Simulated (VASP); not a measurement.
# KLi: screened Coulomb integrals of an active space by constrained RPA

KLi, molecule in box, 2 atoms in the cell. PBE0, constrained RPA for the effective Coulomb interaction; PAW potentials Li_GW, K_sv_GW (PBE set).

Target states: HOMO to LUMO+1; Empty bands asked for: 120; Cutoff of the response function (eV): 90.

## Input

INCAR.step1:
```
SYSTEM = KLi
AEXX = 0.25
ALGO = Normal
EDIFF = 1E-7
ENCUT = 350
GGA = PE
ISMEAR = -1
LASPH = .TRUE.
LCHARG = .FALSE.
LHFCALC = .TRUE.
LWAVE = .TRUE.
NELM = 150
PREC = Accurate
SIGMA = 0.02
```

INCAR.step2, as INCAR.step1 but for:
```
- ALGO = Normal
- NELM = 150
+ ALGO = Exact
+ LOPTICS = .TRUE.
+ NBANDS = 125
+ NELM = 1
```

INCAR.step3:
```
SYSTEM = KLi
AEXX = 0.25
ALGO = CRPA
ENCUT = 350
ENCUTGW = 90
GGA = PE
ISMEAR = -1
LASPH = .TRUE.
LCHARG = .FALSE.
LHFCALC = .TRUE.
LOCALIZED_BASIS = BLOCH
LWAVE = .FALSE.
NBANDS = 128
NCRPA_BANDS = 5 6 7
NTARGET_STATES = 5 6 7
PREC = Accurate
PRECFOCK = Fast
SIGMA = 0.02
```

KPOINTS:
```
k-points
0
Gamma
  1 1 1
```

POSCAR:
```
KLi
1.0
    5.0000000000      0.0000000000      0.0000000000
    0.0000000000      5.0000000000      0.0000000000
    0.0000000000      0.0000000000      8.2700000000
Li K
1 1
Direct
    0.5000000000      0.5000000000      0.3022974500
    0.5000000000      0.5000000000      0.6977025500
```

Commands (each step's output is kept before the next begins):
```
cat potpaw_PBE.64/Li_GW/POTCAR potpaw_PBE.64/K_sv_GW/POTCAR > POTCAR
cp INCAR.step1 INCAR
mpirun -np 4 vasp_std > vasp.out
cp INCAR.step2 INCAR
mpirun -np 4 vasp_std > vasp.out
cp INCAR.step3 INCAR
mpirun -np 4 vasp_std > vasp.out
```

## Result

- Screened Coulomb integral, mean over all pairs of target states (eV): 6.02
- Bare Coulomb integral, mean over all pairs (eV): 6.29
- Screened exchange between different states, mean (eV): 0.96
- Bare exchange between different states, mean (eV): 1.02

Target levels:

| Band | Energy (eV) | Occupation |
|---|---|---|
| 5 | -3.54 | 1.00 |
| 6 | -0.13 | 0.00 |
| 7 | -0.12 | 0.00 |

Screened density-density integrals (eV):

| Band | 5 | 6 | 7 |
|---|---|---|---|
| 5 | 6.21 | 5.93 | 6.00 |
| 6 | 5.93 | 6.26 | 5.81 |
| 7 | 6.00 | 5.81 | 6.27 |

Screened exchange integrals (eV):

| Band | 5 | 6 | 7 |
|---|---|---|---|
| 5 | 6.21 | 1.34 | 1.33 |
| 6 | 1.34 | 6.26 | 0.23 |
| 7 | 1.33 | 0.23 | 6.27 |

Bare density-density integrals (eV):

| Band | 5 | 6 | 7 |
|---|---|---|---|
| 5 | 6.49 | 6.19 | 6.26 |
| 6 | 6.19 | 6.57 | 6.05 |
| 7 | 6.26 | 6.05 | 6.56 |

Limits: the molecule sits in a small periodic box, whose images bear on all the integrals, and no larger one was tried.

VASP 6.6.1 took 43 s on 4 cores (Intel Xeon Platinum 8488C (Sapphire Rapids)), a shared host.
